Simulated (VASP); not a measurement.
Calculation: PBE GGA, VASP's PBE PAW potentials (set 64) (plane waves; VASP).

Input for VASP

**INCAR**
```
# general
SYSTEM    =  Mo
PREC      =  Accurate
ENCUT     =  400
LREAL     =  F
LASPH     =  T
KSPACING  =  0.6
KGAMMA    =  F

# electronic loop
EDIFF     =  1E-6
NELM      =  100
ALGO      =  Normal
LMAXMIX   =  4

# smearing
ISMEAR    =  1
SIGMA     =  0.1

# functional
GGA       =  PE

# ions
ISIF      =  2

# output
LWAVE     =  F
LCHARG    =  F
```

**POSCAR**
```
Mo
2.7522310
 -0.5790814797   0.5806242281   0.5723113358
  0.5790814797  -0.5806242281   0.5723113358
  0.5790814797   0.5806242281  -0.5723113358
Mo
1
Direct
  0.0000000000   0.0000000000   0.0000000000
```

POTCAR, in this order: Mo_sv (PBE.64 set). Program: vasp_std.

What VASP printed:

**OSZICAR**
```
       N       E                     dE             d eps       ncg     rms          rms(c)
DAV:   1     0.736574551581E+02    0.73657E+02   -0.74401E+03   610   0.110E+03
DAV:   2    -0.104982795858E+02   -0.84156E+02   -0.81057E+02   666   0.302E+02
DAV:   3    -0.116412026242E+02   -0.11429E+01   -0.11375E+01   669   0.347E+01
DAV:   4    -0.116436606645E+02   -0.24580E-02   -0.24580E-02   668   0.201E+00
DAV:   5    -0.116436718971E+02   -0.11233E-04   -0.11232E-04   669   0.126E-01    0.138E+01
DAV:   6    -0.110141351731E+02    0.62954E+00   -0.11434E+00   630   0.128E+01    0.346E+00
DAV:   7    -0.109544335663E+02    0.59702E-01   -0.18168E-01   669   0.469E+00    0.958E-01
DAV:   8    -0.109519409873E+02    0.24926E-02   -0.88528E-03   621   0.127E+00    0.349E-01
DAV:   9    -0.109516183314E+02    0.32266E-03   -0.73244E-04   678   0.333E-01    0.372E-02
DAV:  10    -0.109516160749E+02    0.22565E-05   -0.56686E-05   636   0.948E-02    0.334E-02
DAV:  11    -0.109516145603E+02    0.15146E-05   -0.35996E-06   645   0.184E-02    0.147E-03
DAV:  12    -0.109516144995E+02    0.60863E-07   -0.47786E-08   357   0.289E-03
   1 F= -.10951614E+02 E0= -.10950577E+02  d E =-.311119E-02
```

OUTCAR:
```
------------------------ aborting loop because EDIFF is reached ----------------------------------------
  FORCE on cell =-STRESS in cart. coord.  units (eV):
  Direction    XX          YY          ZZ          XY          YZ          ZX
  --------------------------------------------------------------------------------------
  Total       -0.7127286     -0.7202384     -0.6324107      0.0000000      0.0000000      0.0000000
  in kB      -71.1627909    -71.9126039    -63.1433999      0.0000000      0.0000000      0.0000000
  external PRESSURE =     -68.7395982 kB  Pullay stress =       0.0000000 kB
  volume of cell :       16.05
      direct lattice vectors                 reciprocal lattice vectors
    -1.593766000  1.598012000  1.575133000     0.000000000  0.312888764  0.317433512
     1.593766000 -1.598012000  1.575133000     0.313722341  0.000000000  0.317433512
     1.593766000  1.598012000 -1.575133000     0.313722341  0.312888764  0.000000000
 POSITION                                       TOTAL-FORCE (eV/Angst)
 -----------------------------------------------------------------------------------
      0.00000      0.00000      0.00000         0.000000      0.000000      0.000000
 -----------------------------------------------------------------------------------
    total drift:                                0.000000      0.000000      0.000000
  FREE ENERGIE OF THE ION-ELECTRON SYSTEM (eV)
  ---------------------------------------------------
  free  energy   TOTEN  =       -10.9516144995 eV

  energy  without entropy=      -10.9485033081  energy(sigma->0) =      -10.95057744
```
(Selected blocks of OUTCAR.)

File OUTCAR:
```
 val. band max:       12.3980091563   @ k =  -0.4000   0.4000   0.2000

 cond. band min:      12.4022609309   @ k =   0.4000  -0.4000   0.2000


 Fermi energy:        12.3998422829

 k-point     1 :       0.0000    0.0000    0.0000
  band No.  band energies     occupation
      1     -49.0031      2.00000
      2     -22.3471      2.00000
      3     -22.3339      2.00000
      4     -22.3300      2.00000
      5       5.0307      2.00000
      6      10.8265      2.00000
      7      10.9493      2.00000
      8      10.9758      2.00000
      9      13.7379     -0.00000
     10      13.9429     -0.00000
     11      26.8597      0.00000

 k-point     2 :       0.2000    0.0000   -0.0000
  band No.  band energies     occupation
      1     -48.9213      2.00000
      2     -22.8044      2.00000
      3     -22.4805      2.00000
      4     -22.3420      2.00000
      5       6.4949      2.00000
      6      10.1055      2.00000
      7      10.6803      2.00000
      8      12.4467      0.29577
      9      13.2945     -0.00000
     10      13.9043     -0.00000
     11      27.3834      0.00000

 k-point     3 :       0.4000    0.0000   -0.0000
  band No.  band energies     occupation
      1     -48.7864      2.00000
      2     -23.5155      2.00000
      3     -22.7109      2.00000
      4     -22.3496      2.00000
      5       7.1681      2.00000
      6       9.0634      2.00000
      7      12.5896     -0.02196
      8      13.9103     -0.00000
      9      14.3743     -0.00000
     10      15.9403      0.00000
     11      24.6064      0.00000

 k-point     4 :       0.0000    0.2000    0.0000
  band No.  band energies     occupation
      1     -48.9211      2.00000
      2     -22.8059      2.00000
      3     -22.4777      2.00000
      4     -22.3450      2.00000
      5       6.4989      2.00000
      6      10.0851      2.00000
      7      10.6937      2.00000
      8      12.4374      0.41121
      9      13.3277     -0.00000
...
```

The compound is Mo in the bcc structure. The cell was not relaxed at this level, and it is slightly strained from cubic to body-centred orthorhombic. The run is one of a series of settings (KGAMMA = .FALSE., KSPACING = 0.6, KPOINTS file removed against the base run), some of them coarse on purpose. Here the mesh is only 5 × 5 × 5, coarse for a metal: the tiny gap between the printed band edges is an artefact of it, and the energy and stress need not be converged.
